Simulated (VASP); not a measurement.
Calculation: PBEsol GGA, VASP's PBE PAW potentials (set 64) (plane waves; VASP).

The input files of a VASP run:

**KPOINTS**
```
Automatic mesh
0
Gamma
4 5 5
0 0 0
```

**POSCAR**
```
Sn
1
    6.3722028087     0.0000000000     0.0000000000
    0.0000000000     4.7618472321     0.0000000000
    0.0000000000     0.0000000000     4.6769826280
Sn
4
Direct
  1.0000000000   0.0000000000   1.0000000000
  0.2500000000   1.0000000000   0.5000000000
  0.5000000000   0.5000000000   0.5000000000
  0.7500000000   0.5000000000   0.0000000000
```

INCAR:
```
SIGMA  =  0.05   # width (eV)
ENCUT  =  500   # plane-wave cut-off (eV)
IBRION  =  2
LREAL  =  F   # projection in real space or not
NSW  =  30
ISMEAR  =  0
ALGO  =  Normal
LATTICE_CONSTRAINTS  =  .FALSE. .FALSE. .TRUE.
EDIFF  =  1E-6   # SCF stop (eV)
EDIFFG  =  -0.01   # ionic stop
PREC  =  Accurate
LMAXMIX  =  4
GGA  =  PS   # PBEsol
ISIF  =  3
NELM  =  100   # most electronic steps
LASPH  =  T
LWAVE  =  F
SYSTEM  =  Sn
LCHARG  =  F
```

POTCAR, in this order: Sn_d (PBE.64 set). Program: vasp_std.

The resulting files:

File OSZICAR:
```
       N       E                     dE             d eps       ncg     rms          rms(c)
DAV:   1     0.538663417093E+03    0.53866E+03   -0.28298E+04  1790   0.237E+03
DAV:   2     0.532035832685E+02   -0.48546E+03   -0.48182E+03  1790   0.581E+02
DAV:   3    -0.141962115972E+02   -0.67400E+02   -0.66712E+02  2102   0.201E+02
DAV:   4    -0.169658662199E+02   -0.27697E+01   -0.27662E+01  1973   0.470E+01
DAV:   5    -0.170609443620E+02   -0.95078E-01   -0.95071E-01  2723   0.837E+00    0.436E+00
DAV:   6    -0.169294785762E+02    0.13147E+00   -0.86911E-02  2351   0.340E+00    0.252E+00
DAV:   7    -0.168643522770E+02    0.65126E-01   -0.12557E-01  1940   0.320E+00    0.240E-01
DAV:   8    -0.168665294349E+02   -0.21772E-02   -0.16855E-02  2046   0.143E+00    0.906E-02
DAV:   9    -0.168671057349E+02   -0.57630E-03   -0.92274E-04  2456   0.201E-01    0.328E-02
DAV:  10    -0.168671240827E+02   -0.18348E-04   -0.59855E-05  2399   0.475E-02    0.721E-03
DAV:  11    -0.168671287168E+02   -0.46341E-05   -0.70288E-06  1584   0.137E-02    0.222E-03
DAV:  12    -0.168671291283E+02   -0.41145E-06   -0.91181E-07  1389   0.660E-03
   1 F= -.16867129E+02 E0= -.16867075E+02  d E =-.168671E+02
       N       E                     dE             d eps       ncg     rms          rms(c)
DAV:   1    -0.168665629428E+02    0.56577E-03   -0.93434E-01  2076   0.536E+00    0.201E-01
DAV:   2    -0.168697256756E+02   -0.31627E-02   -0.32326E-02  2519   0.143E+00    0.828E-02
DAV:   3    -0.168696731540E+02    0.52522E-04   -0.38748E-04  2153   0.183E-01    0.612E-02
DAV:   4    -0.168696338489E+02    0.39305E-04   -0.10635E-04  2187   0.121E-01    0.209E-02
DAV:   5    -0.168696325876E+02    0.12613E-05   -0.25208E-05  1994   0.404E-02    0.462E-03
DAV:   6    -0.168696324361E+02    0.15146E-06   -0.14583E-06  1010   0.127E-02
   2 F= -.16869632E+02 E0= -.16869480E+02  d E =-.250331E-02
       N       E                     dE             d eps       ncg     rms          rms(c)
DAV:   1    -0.168694205109E+02    0.21208E-03   -0.13229E-01  2070   0.201E+00    0.749E-02
DAV:   2    -0.168698611782E+02   -0.44067E-03   -0.45140E-03  2516   0.543E-01    0.308E-02
DAV:   3    -0.168698542673E+02    0.69110E-05   -0.54948E-05  2178   0.676E-02    0.230E-02
DAV:   4    -0.168698487987E+02    0.54686E-05   -0.15487E-05  2104   0.465E-02    0.767E-03
DAV:   5    -0.168698484090E+02    0.38966E-06   -0.35281E-06  1609   0.156E-02
   3 F= -.16869848E+02 E0= -.16869624E+02  d E =-.271928E-02
       N       E                     dE             d eps       ncg     rms          rms(c)
DAV:   1    -0.168854605662E+02   -0.15612E-01   -0.53483E-01  2124   0.729E+00    0.689E-01
DAV:   2    -0.168746090522E+02    0.10852E-01   -0.39353E-02  2062   0.269E+00    0.342E-01
DAV:   3    -0.168708203931E+02    0.37887E-02   -0.13973E-02  2273   0.140E+00    0.821E-02
DAV:   4    -0.168708384169E+02   -0.18024E-04   -0.25035E-03  1957   0.530E-01    0.348E-02
DAV:   5    -0.168708346299E+02    0.37870E-05   -0.11796E-04  2323   0.887E-02    0.230E-02
DAV:   6    -0.168708351972E+02   -0.56726E-06   -0.14969E-05  1954   0.378E-02    0.690E-03
DAV:   7    -0.168708348505E+02    0.34674E-06   -0.22369E-06  1240   0.217E-02
   4 F= -.16870835E+02 E0= -.16870479E+02  d E =-.986441E-03
       N       E                     dE             d eps       ncg     rms          rms(c)
DAV:   1    -0.168767283272E+02   -0.58931E-02   -0.21367E-01  2124   0.463E+00    0.435E-01
DAV:   2    -0.168723905557E+02    0.43378E-02   -0.15706E-02  2062   0.171E+00    0.216E-01
DAV:   3    -0.168708869460E+02    0.15036E-02   -0.55796E-03  2289   0.886E-01    0.520E-02
DAV:   4    -0.168708988830E+02   -0.11937E-04   -0.10014E-03  1961   0.336E-01    0.222E-02
DAV:   5    -0.168708980104E+02    0.87259E-06   -0.46983E-05  2284   0.564E-02    0.148E-02
DAV:   6    -0.168708983234E+02   -0.31301E-06   -0.59244E-06  1856   0.239E-02
   5 F= -.16870898E+02 E0= -.16870469E+02  d E =-.104991E-02
```

### OUTCAR
```
------------------------ aborting loop because EDIFF is reached ----------------------------------------
  FORCE on cell =-STRESS in cart. coord.  units (eV):
  Direction    XX          YY          ZZ          XY          YZ          ZX
  --------------------------------------------------------------------------------------
  Total        0.0239700     -1.0729429      0.0336382      0.0000000      0.0000000      0.0000000
  in kB        0.2723204    -12.1895868      0.3821604      0.0000000      0.0000000      0.0000000
  external PRESSURE =      -3.8450353 kB  Pullay stress =       0.0000000 kB
  volume of cell :      141.03
      direct lattice vectors                 reciprocal lattice vectors
     6.372202809  0.000000000  0.000000000     0.156931603  0.000000000  0.000000000
     0.000000000  4.761847232  0.000000000     0.000000000  0.210002537  0.000000000
     0.000000000  0.000000000  4.647647387     0.000000000  0.000000000  0.215162622
 POSITION                                       TOTAL-FORCE (eV/Angst)
 -----------------------------------------------------------------------------------
      6.35796      0.00000      0.00000        -0.006388      0.000000      0.000000
      1.60729      0.00000      2.32382         0.006388      0.000000     -0.000000
      3.17186      2.38092      2.32382        -0.006388      0.000000      0.000000
      4.79339      2.38092      0.00000         0.006388     -0.000000     -0.000000
 -----------------------------------------------------------------------------------
    total drift:                                0.000000     -0.000000      0.000000
  FREE ENERGIE OF THE ION-ELECTRON SYSTEM (eV)
  ---------------------------------------------------
  free  energy   TOTEN  =       -16.8708983234 eV

  energy  without entropy=      -16.8700394955  energy(sigma->0) =      -16.87046891

 reached required accuracy - stopping structural energy minimisation
```
(Selected blocks of OUTCAR.)

File CONTCAR:
```
Sn
   1.00000000000000
     6.3722028087000000    0.0000000000000000    0.0000000000000000
     0.0000000000000000    4.7618472321000000    0.0000000000000000
     0.0000000000000000    0.0000000000000000    4.6476473870024169
  Sn
     4
Direct
     0.9977654306477961    0.0000000000000000    0.0000000000000000
     0.2522345693522040    0.0000000000000000    0.5000000000000000
     0.4977654306477960    0.5000000000000000    0.5000000000000000
     0.7522345693522039    0.5000000000000000    0.0000000000000000
```

The compound is Sn in the diamond structure, grey tin, stable below 13 °C. This cell is a distorted, orthorhombic form of it, not cubic grey tin under a small even strain: in the cubic crystal the first edge would be √2 times each of the others. The first two edges are held fixed and only the third relaxes. The 4×5×5 k-mesh is coarse for a solid with almost no gap and doesn't keep the cubic symmetry, so the relaxed edge and the stresses shouldn't be taken as converged values for grey tin. Symmetry was kept, so distortions that lower it aren't found.
